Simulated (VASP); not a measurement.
# Co5Si3 in VASP: notebook, part 3 of 3

VASP 6.6.1. The steps go on from the part before.

### 7 Single point, PBE, collinear spin, typed start

This run uses another cell than the first one, of 11.14 Å³/atom, 0.824 times its volume.

The input, INCAR:

```
ALGO = Normal ; EDIFF = 1E-6
ENCUT = 520 ; GGA = PE
ISIF = 2 ; ISMEAR = 0
ISPIN = 2 ; ISYM = 0
LASPH = T ; LCHARG = T
LELF = T ; LMAXMIX = 4
LORBIT = 11 ; LREAL = Auto
LVHAR = T ; LWAVE = F
MAGMOM = 3 3 3 3 3 3 3 3 3 3 0 0 0 0 0 0 ; NBANDS = 75
NELM = 150 ; PREC = Accurate
SIGMA = 0.1
```

The input, KPOINTS:

```
Automatic mesh
0
Gamma
  2 2 2
  0.5 0.5 0.5
```

The input, POSCAR:

```
Co5Si3
1.0
    6.4193717677     -0.0291603260      0.0703406472
   -0.0220284469      4.3865314982     -0.2378160462
    0.0713970672     -0.2913447655      6.3485055551
Co Si
10 6
Direct
    0.4212372177      0.9268098128      1.0351240178
    0.7750563273      0.9396027032      0.2033879780
    0.6297468969      0.2004144838      0.7537639922
    0.0031357738      0.5122533526      0.6464842681
    0.2736861523      0.6415998839      0.3420688866
    0.5701780003      0.4343954508      0.1287294328
    0.1402620806      0.1412251957      0.3106434698
    0.2539847472      0.9926909049      0.6867694250
    0.9632999067      0.2892268800      0.9732034074
    0.6117561441      0.6863284947      0.5196918892
    0.7190127521      0.7085354081      0.8644232625
    0.3432192977      0.5037617744     -0.2265860307
    0.0836939188      0.8004148834      1.0097376388
    0.8751676182      0.4718860547      0.3090728225
    0.4839084290      0.1473940678      0.4092310653
    0.9179874316     -0.0050710445      0.5651067998
```

Potentials or basis: VASP PAW PBE potentials, release 64 (Co, Si).

Command:

```
$ cat potpaw_PBE.64/Co/POTCAR potpaw_PBE.64/Si/POTCAR > POTCAR
$ mpirun -np 1 vasp_std > vasp.out
```

OUTCAR:

```text
EDIFF = 1E-6
   ENCUT = 520
   GGA = PE
   ISIF = 2
   ISMEAR = 0
   ISPIN = 2
   ISYM = 0
   LASPH = T
   LORBIT = 11
   LREAL = Auto
   NELM = 150
   PREC = Accurate

 ion  position               nearest neighbor table
   1  0.421  0.927  0.035-  13 2.24  11 2.34  12 2.42   6 2.44   6 2.50  15 2.52   8 2.53   2 2.53
                             5 2.58   3 2.59   7 2.60
   2  0.775  0.940  0.203-  11 2.32  14 2.33  13 2.36  15 2.39  14 2.45  16 2.48   9 2.51   1 2.53
                             6 2.58   7 2.58  10 2.59   6 2.64
   3  0.630  0.200  0.754-  12 2.28  16 2.32  11 2.34  15 2.39  11 2.42   6 2.52  10 2.58   9 2.59
                             1 2.59   8 2.60  10 2.73   4 2.85
   4  0.003  0.512  0.646-  14 2.30  16 2.31  16 2.34  12 2.35  11 2.38   9 2.39  13 2.58   8 2.64
                             5 2.67   7 2.69  10 2.79   8 2.84   3 2.85
   5  0.274  0.642  0.342-   7 2.34   7 2.39   6 2.44  10 2.47   8 2.55   1 2.58  15 2.59  13 2.62
                            15 2.64  14 2.66   4 2.67  12 2.91  16 3.02
   6  0.570  0.434  0.129-  14 2.29  15 2.34  11 2.34   1 2.44   5 2.44   1 2.50   3 2.52   2 2.58
                            10 2.64   2 2.64   9 2.75  12 2.76
   7  0.140  0.141  0.311-  14 2.25  16 2.27  15 2.31  13 2.34   5 2.34   5 2.39   2 2.58   9 2.59
                             1 2.60   8 2.66   4 2.69
   8  0.254  0.993  0.687-  16 2.31  12 2.33  12 2.35  15 2.42  13 2.52   1 2.53   5 2.55   3 2.60
                             4 2.64   7 2.66  10 2.81   9 2.81   4 2.84
   9  0.963  0.289  0.973-  14 2.27  13 2.32  13 2.36   4 2.39   2 2.51   3 2.59  11 2.59   7 2.59
[... 777 lines left out ...]
     0.071397067 -0.291344765  6.348505555    -0.001691661  0.008553632  0.157928953

 POSITION                                       TOTAL-FORCE (eV/Angst)
 -----------------------------------------------------------------------------------
      2.68617      4.04296      0.03220         0.052750      0.023969      0.006653
      4.96920      4.03974      1.12228        -0.001835      0.011907      0.000376
      4.09198      0.64116      4.78191         0.007429      0.000615      0.004265
      0.05500      2.05857      3.98261        -0.001655     -0.011083      0.004203
      1.76718      2.70676      2.03829         0.005901     -0.010412      0.004778
      3.65981      1.85136      0.75404        -0.026382     -0.002792      0.005395
[... 8 lines left out ...]
      3.13236      0.51321      2.59699        -0.016376     -0.015977     -0.009474
      5.91133      4.17288      3.41555         0.008439      0.003511      0.034921
 -----------------------------------------------------------------------------------
    total drift:                               -0.007322      0.002099      0.000783

  FREE ENERGIE OF THE ION-ELECTRON SYSTEM (eV)
  ---------------------------------------------------
  free  energy   TOTEN  =      -108.4693713783 eV

  energy  without entropy=     -108.4051966362  energy(sigma->0) =     -108.43728401

 total charge

# of ion       s       p       d       tot
------------------------------------------
    1        0.457   0.553   7.431   8.441
    2        0.463   0.591   7.517   8.571
    3        0.451   0.583   7.492   8.527
    4        0.455   0.600   7.522   8.576
    5        0.439   0.473   7.286   8.198
    6        0.453   0.546   7.416   8.414
[... 8 lines left out ...]
   15        0.726   0.883   0.000   1.609
   16        0.735   0.896   0.000   1.631
--------------------------------------------------
tot          8.899  10.973  74.583  94.455

 magnetization (x)

# of ion       s       p       d       tot
------------------------------------------
    1       -0.002  -0.008   0.650   0.640
    2        0.001  -0.005   0.219   0.215
    3       -0.001  -0.006   0.465   0.458
    4        0.000  -0.006   0.364   0.358
    5        0.000   0.001   1.609   1.610
    6       -0.000  -0.011   0.907   0.896
[... 8 lines left out ...]
   15       -0.001  -0.015   0.000  -0.017
   16       -0.003  -0.013   0.000  -0.016
--------------------------------------------------
tot         -0.017  -0.153   6.590   6.420
```

OSZICAR:

```text
N       E                     dE             d eps       ncg     rms          rms(c)
DAV:   1     0.918301847837E+03    0.91830E+03   -0.48067E+04  1200   0.185E+03
DAV:   2    -0.118203670975E+02   -0.93012E+03   -0.89046E+03  1200   0.410E+02
[... 19 lines left out ...]
DAV:  22    -0.108469530897E+03   -0.16316E-03   -0.14068E-03  1656   0.505E-01    0.193E-01
DAV:  23    -0.108469395379E+03    0.13552E-03   -0.90998E-04  1485   0.489E-01    0.113E-01
DAV:  24    -0.108469372310E+03    0.23069E-04   -0.21369E-04  1752   0.206E-01    0.500E-02
DAV:  25    -0.108469372542E+03   -0.23215E-06   -0.50200E-05  1832   0.767E-02    0.227E-02
DAV:  26    -0.108469371938E+03    0.60422E-06   -0.14674E-05  1496   0.443E-02    0.127E-02
DAV:  27    -0.108469371378E+03    0.55995E-06   -0.31223E-06   752   0.216E-02
   1 F= -.10846937E+03 E0= -.10843728E+03  d E =-.641747E-01  mag=     6.2349
```

It took 6 min on 1 thread of Intel Xeon Platinum 8488C (Sapphire Rapids), shared host; peak memory 0.35 GiB.

What came out:

- Free energy: -108.4694 eV
- Pressure: -0.2 GPa
- Largest force: 0.058 eV/Å
- Band gap on the k mesh: none (metal or under the smearing width)
- Net moment: 6.24 μB per cell
- Site moments: Co +0.64, +0.21, +0.46, +0.36, +1.61, +0.90, +0.77, +0.54, +0.39; Si -0.01, -0.02 μB
- Valence electrons inside the program's atomic spheres: Co 8.44, 8.57, 8.53, 8.58, 8.20, 8.41, 8.54; Si 1.63, 1.59, 1.66, 1.61

Forces in eV/Å, atoms in the order of the input:
```
Co   0.053  0.024  0.007
Co  -0.002  0.012  0.000
Co   0.007  0.001  0.004
Co  -0.002 -0.011  0.004
Co   0.006 -0.010  0.005
Co  -0.026 -0.003  0.005
Co   0.029  0.006 -0.006
Co   0.004  0.010  0.006
Co   0.000 -0.009 -0.016
Co  -0.026 -0.005  0.015
Si   0.027  0.006  0.004
Si  -0.023 -0.022 -0.023
Si  -0.035  0.016 -0.018
Si  -0.003 -0.001 -0.014
Si  -0.016 -0.016 -0.009
Si   0.008  0.004  0.035
```

Stress tensor (GPa, compression positive):
```
-0.14  0.01 -0.03
 0.01 -0.23  0.01
-0.03  0.01 -0.31
```

Caveat: the k mesh is coarse (spacing up to 0.72 Å⁻¹), so the values aren't converged.

### 8 Overview

| task | spin | cell | k mesh | smearing | mesh quality | gap on the mesh (eV) | pressure (GPa) | largest force (eV/Å) |
| --- | --- | --- | --- | --- | --- | --- | --- | --- |
| molecular dynamics | off | P1, 13.52 Å³/atom | 1 × 1 × 1, shifted | fermi-dirac 0.087 eV | not flagged | - | - | - |
| single point | off | P1, 13.52 Å³/atom | 1 × 1 × 1, shifted | fermi-dirac 0.156 eV | not flagged | 0.14 | -8.5 | 3.35 |
| molecular dynamics | off | P1, 13.52 Å³/atom | 1 × 1 × 1, shifted | fermi-dirac 0.156 eV | not flagged | - | - | - |
| single point | collinear, typed start | P1, 11.14 Å³/atom | 2 × 2 × 2, shifted | gaussian 0.1 eV | coarse | none | -0.2 | 0.06 |

Alike in all rows: level PBE; potentials or basis VASP PAW PBE potentials, release 64 (Co, Si); cutoff (eV) 520.

Caveats: some runs use coarse meshes.

Absolute energies hang on the potentials; compare differences alone.
